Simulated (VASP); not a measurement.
# AlB9N9 in VASP: a series of runs, part 2 of 2

VASP 6.6.1. Earlier steps stand in the parts before.

## Step 4: Single point, PBE, collinear spin, typed start

The input, INCAR:

```
ALGO = Normal
EDIFF = 1E-6
ENCUT = 520
GGA = PE
ISIF = 2
ISMEAR = 0
ISPIN = 2
LASPH = T
LCHARG = F
LORBIT = 11
LREAL = Auto
LWAVE = F
MAGMOM = 0 0 0 0 0 0 0 0 0 0 0 0 0 0 0 0 0 0 0.2
NBANDS = 56
NELM = 150
PREC = Accurate
SIGMA = 0.05
```

The input, KPOINTS:

```
k-points
0
Gamma
  2 2 1
```

The input, POSCAR:

```
AlB9N9
1.0
    7.5300000000      0.0000000000      0.0000000000
   -3.7650000000      6.5211710000      0.0000000000
    0.0000000000      0.0000000000     11.0000000000
B N Al
9 9 1
Direct
    0.0052055097      0.0107778189      0.0907140000
    0.0063258897      0.3436002522      0.0844454545
    0.0068714080      0.6765412224      0.0868378182
    0.3404978196      0.0095964360      0.0898737273
    0.3401668689      0.3444548533      0.0899620000
    0.3400488432      0.6768209268      0.0849980909
    0.6731356001      0.0104340156      0.0845007273
    0.6732618818      0.3434972032      0.0869005455
    0.6727787668      0.6768959133      0.0885461818
    0.2285865697      0.1210549455      0.0943920000
    0.2287237481      0.4544820248      0.0863005455
    0.2289286394      0.7875064156      0.0838210000
    0.5622180528      0.1215487218      0.0859252727
    0.5620208849      0.4547227791      0.0888300909
    0.5622500271      0.7880626041      0.0861420909
    0.8949471942      0.1218152384      0.0827140909
    0.8953735047      0.4547767571      0.0850360000
    0.8955691417      0.7879831705      0.0905712727
    0.1176353102      0.9915513640      0.3440346364
```

Potentials or basis: VASP PAW PBE potentials, release 64 (B, N, Al).

Started as:

```sh
$ cat potpaw_PBE.64/B/POTCAR potpaw_PBE.64/N/POTCAR potpaw_PBE.64/Al/POTCAR > POTCAR
$ mpirun -np 1 vasp_std > vasp.out
```

OUTCAR:

```text
EDIFF = 1E-6
   ENCUT = 520
   GGA = PE
   ISIF = 2
   ISMEAR = 0
   ISPIN = 2
   LASPH = T
   LORBIT = 11
   LREAL = Auto
   NELM = 150
   PREC = Accurate

 ion  position               nearest neighbor table
   1  0.005  0.011  0.091-  16 1.45  18 1.45  10 1.46
   2  0.006  0.344  0.084-  16 1.45  17 1.45  11 1.45
   3  0.007  0.677  0.087-  17 1.45  12 1.45  18 1.45
   4  0.340  0.010  0.090-  13 1.45  12 1.45  10 1.46
   5  0.340  0.344  0.090-  11 1.44  14 1.45  10 1.46
   6  0.340  0.677  0.085-  12 1.45  15 1.45  11 1.45
[... 10 lines left out ...]
  17  0.895  0.455  0.085-   3 1.45   2 1.45   8 1.45
  18  0.896  0.788  0.091-   1 1.45   9 1.45   3 1.45
  19  0.118  0.992  0.344-

  LATTYP: Found a hexagonal cell.
 ALAT       =     7.5300000000
 C/A-ratio  =     1.4608233732

  Lattice vectors:

 A1 = (   7.5300000000,   0.0000000000,   0.0000000000)
 A2 = (  -3.7650000000,   6.5211710000,   0.0000000000)
 A3 = (   0.0000000000,   0.0000000000,  11.0000000000)

Analysis of symmetry for initial positions (statically):
=====================================================================
 Subroutine PRICEL returns:
 Original cell was already a primitive cell.

 Routine SETGRP: Setting up the symmetry group for a
 hexagonal supercell.

 Subroutine GETGRP returns: Found  1 space group operations
 (whereof  1 operations were pure point group operations)
 out of a pool of 24 trial point group operations.

The static configuration has the point symmetry C_1 .

Analysis of symmetry for dynamics (positions and initial velocities):
=====================================================================
 Subroutine PRICEL returns:
 Original cell was already a primitive cell.

 Routine SETGRP: Setting up the symmetry group for a
 hexagonal supercell.

 Subroutine GETGRP returns: Found  1 space group operations
 (whereof  1 operations were pure point group operations)
 out of a pool of 24 trial point group operations.

The dynamic configuration has the point symmetry C_1 .

Analysis of structural, dynamic, and magnetic symmetry:
=====================================================================
 Subroutine PRICEL returns:
 Original cell was already a primitive cell.

 Routine SETGRP: Setting up the symmetry group for a
 hexagonal supercell.

 Subroutine GETGRP returns: Found  1 space group operations
 (whereof  1 operations were pure point group operations)
 out of a pool of 24 trial point group operations.

The overall configuration has the point symmetry C_1 .

 Subroutine INISYM returns: Found  1 space group operations
 (whereof  1 operations are pure point group operations),
 and found     1 'primitive' translations

----------------------------------------------------------------------------------------

                                     Primitive cell

  volume of cell :     540.1486

  direct lattice vectors                    reciprocal lattice vectors
     7.530000000  0.000000000  0.000000000     0.132802125  0.076673346  0.000000000
    -3.765000000  6.521171000  0.000000000     0.000000000  0.153346692  0.000000000
     0.000000000  0.000000000 11.000000000     0.000000000  0.000000000  0.090909091

  length of vectors
[... 106 lines left out ...]
   NELECT =      75.0000    total number of electrons
   NUPDOWN=      -1.0000    fix difference up-down
   EMIN   =  10.00;   EMAX   =-10.00  energy-range for DOS
   EFERMI =   0.00;   METHOD = LEGACY
   ISMEAR =     0;   SIGMA  =   0.05  broadening in eV -4-tet -1-fermi 0-gaus
   EFERMI_NEDOS =   21; number of points for ismear=-14 and -15
   IALGO  =     38    algorithm
   IMIX   =      4    mixing-type and parameters
     AMIX     =   0.40;   BMIX     =  1.00
     AMIX_MAG =   1.60;   BMIX_MAG =  1.00
  volume/ion in A,a.u.               =      28.43       191.85
  Fermi-wavevector in a.u.,A,eV,Ry     =   0.847730  1.601977  9.777772  0.718646
  Thomas-Fermi vector in A             =   1.963282
   LORBIT       =     11    0 simple, 1 ext, 2 COOP (PROOUT), +10 PAW based schemes
   GGA     = PE    functional components
   LHFCALC =     F    Hartree Fock is set to
   AEXX    =    0.0000 exact exchange contribution
   IVDW    =     0    specifies the selected vdW correction
   LEPSILON=     F    determine dielectric tensor
   LRPA    =     F    only Hartree local field effects (RPA)
 spin polarized calculation
 Gauss-broadening in eV      SIGMA  =   0.05
  energy-cutoff  :      520.00
  volume of cell :      540.15
 maximum number of plane-waves:     14526
   NGX = 29   NGY = 29   NGZ = 41

 number of electron      75.0000000 magnetization       1.0000042

 Free energy of the ion-electron system (eV)
  ---------------------------------------------------
  ext. energy  EPLUGINS =         0.00000000
  ---------------------------------------------------
  free energy    TOTEN  =      -158.84699386 eV

  energy without entropy =     -158.84691885  energy(sigma->0) =     -158.84695636

 E-fermi :   0.1942     XC(G=0):  -4.5671

 val. band max:        0.0876551025   @ k =   0.0000   0.0000   0.0000
 cond. band min:       0.3008151179   @ k =   0.0000   0.5000   0.0000
 fundamental gap:      0.2131600155
 Fermi energy:         0.1942363925

 spin component 1

 k-point     1 :       0.0000    0.0000    0.0000
  band No.  band energies     occupation
      1     -20.8155      1.00000
      2     -18.9631      1.00000
      3     -18.9100      1.00000
      4     -18.8758      1.00000
      5     -18.8567      1.00000
      6     -18.8486      1.00000
[... 197 lines left out ...]
     48       3.5129      0.00000
     49       3.8419      0.00000
 Fermi energy:         0.1942363925

 spin component 2

 k-point     1 :       0.0000    0.0000    0.0000
  band No.  band energies     occupation
      1     -20.8085      1.00000
      2     -18.9596      1.00000
      3     -18.9046      1.00000
      4     -18.8690      1.00000
      5     -18.8445      1.00000
      6     -18.8402      1.00000
[... 197 lines left out ...]
     48       3.5690      0.00000
     49       4.2160      0.00000
 [bands above 49 left out]

------------------------ aborting loop because EDIFF is reached ----------------------------------------

  FORCE on cell =-STRESS in cart. coord.  units (eV):
  Direction    XX          YY          ZZ          XY          YZ          ZX
  --------------------------------------------------------------------------------------
  -------------------------------------------------------------------------------------
  Total        1.6007137      1.2960590     -0.2354934     -0.1826419      0.1058555      0.0709604
  in kB        4.7480030      3.8443426     -0.6985157     -0.5417486      0.3139863      0.2104813
  external PRESSURE =       2.6312767 kB  Pullay stress =       0.0000000 kB

 VOLUME and BASIS-vectors are now :
 -----------------------------------------------------------------------------
  energy-cutoff  :      520.00
  volume of cell :      540.15
      direct lattice vectors                 reciprocal lattice vectors
     7.530000000  0.000000000  0.000000000     0.132802125  0.076673346  0.000000000
    -3.765000000  6.521171000  0.000000000     0.000000000  0.153346692  0.000000000
     0.000000000  0.000000000 11.000000000     0.000000000  0.000000000  0.090909091

 POSITION                                       TOTAL-FORCE (eV/Angst)
 -----------------------------------------------------------------------------------
     -0.00138      0.07028      0.99785        -0.009763     -0.004148      0.001338
     -1.24602      2.24068      0.92890        -0.001561      0.000885     -0.001967
     -2.49544      4.41184      0.95522        -0.002321      0.000086     -0.005314
      2.52782      0.06258      0.98861        -0.003415     -0.004822      0.007530
      1.26458      2.24625      0.98958        -0.002653     -0.000384     -0.000871
      0.01234      4.41367      0.93498        -0.001749      0.000244     -0.002300
[... 11 lines left out ...]
      3.77688      5.13857      0.99628         0.002888      0.000738      0.001571
     -2.84740      6.46608      3.78438         0.022872      0.036848     -0.003577
 -----------------------------------------------------------------------------------
    total drift:                                0.003620     -0.003371      0.002440

  FREE ENERGIE OF THE ION-ELECTRON SYSTEM (eV)
  ---------------------------------------------------
  free  energy   TOTEN  =      -158.8469938620 eV

  energy  without entropy=     -158.8469188538  energy(sigma->0) =     -158.84695636

 total charge

# of ion       s       p       d       tot
------------------------------------------
    1        0.738   1.417   0.000   2.155
    2        0.741   1.418   0.000   2.159
    3        0.741   1.417   0.000   2.158
    4        0.738   1.413   0.000   2.151
    5        0.741   1.416   0.000   2.157
    6        0.741   1.419   0.000   2.160
[... 11 lines left out ...]
   18        1.225   2.779   0.000   4.005
   19        0.616   0.146   0.000   0.762
--------------------------------------------------
tot         18.302  37.984   0.000  56.286

 magnetization (x)

# of ion       s       p       d       tot
------------------------------------------
    1        0.001   0.008   0.000   0.009
    2        0.000   0.002   0.000   0.003
    3       -0.000  -0.000   0.000  -0.000
    4        0.000   0.005   0.000   0.005
    5        0.000   0.000   0.000   0.000
    6        0.000   0.004   0.000   0.004
[... 11 lines left out ...]
   18        0.000   0.003   0.000   0.003
   19       -0.004   0.129   0.000   0.125
--------------------------------------------------
tot          0.000   0.176   0.000   0.177
```

Wall time 9.1 min (1 thread of Intel Xeon Platinum 8375C at 2.90GHz (Ice Lake), shared host); peak memory 0.82 GiB.

What came out:

- Free energy: -158.8470 eV
- Largest force: 0.044 eV/Å
- Band gap on the k mesh: 0.21 eV, indirect (least direct gap 0.28 eV)
- Net moment: 1.00 μB per cell
- Site moments: B +0.01, +0.00, -0.00; N -0.00, +0.01, +0.00; Al +0.12 μB
- Valence electrons inside the program's atomic spheres: B 2.15, 2.16; N 4.00, 4.01, 4.02; Al 0.76

Forces in eV/Å, atoms in the order of the input:
```
B   -0.010 -0.004  0.001
B   -0.002  0.001 -0.002
B   -0.002  0.000 -0.005
B   -0.003 -0.005  0.008
B   -0.003  0.000 -0.001
B   -0.002  0.000 -0.002
B   -0.002 -0.003 -0.002
B    0.003 -0.004 -0.003
B   -0.001 -0.002 -0.002
N    0.004 -0.004  0.000
N   -0.001 -0.006  0.001
N   -0.002 -0.001  0.001
N   -0.004  0.001  0.002
N    0.002 -0.004  0.001
N    0.002 -0.001  0.003
N    0.001 -0.003  0.002
N   -0.006 -0.002 -0.001
N    0.003  0.001  0.002
Al   0.023  0.037 -0.004
```

Levels at points of the mesh, in eV from the valence-band top:
Spin up:
```
           k point  band 35  band 36  band 37  band 38  band 39  band 40  band 41  band 42
(0.00, 0.00, 0.00)    -4.34    -3.33    -3.26     0.00     0.48     0.75     1.39     1.46
(0.50, 0.00, 0.00)    -4.32    -4.17    -4.10    -0.14     0.31     0.74     1.57     2.10
(0.00, 0.50, 0.00)    -4.31    -4.16    -4.10    -0.07     0.21     0.73     1.58     2.13
(0.50, 0.50, 0.00)    -4.30    -4.20    -4.07    -0.25     0.41     0.81     1.52     2.10
```
Spin down:
```
           k point  band 35  band 36  band 37  band 38  band 39  band 40
(0.00, 0.00, 0.00)    -3.86    -3.32    -3.24     0.72     0.95     1.10
(0.50, 0.00, 0.00)    -4.29    -4.15    -3.75     0.46     0.95     1.03
(0.00, 0.50, 0.00)    -4.28    -4.14    -3.74     0.41     0.94     1.09
(0.50, 0.50, 0.00)    -4.29    -4.17    -3.72     0.64     0.77     1.05
```

Caveat: the k mesh is coarse (spacing up to 0.48 Å⁻¹), so the values aren't converged.
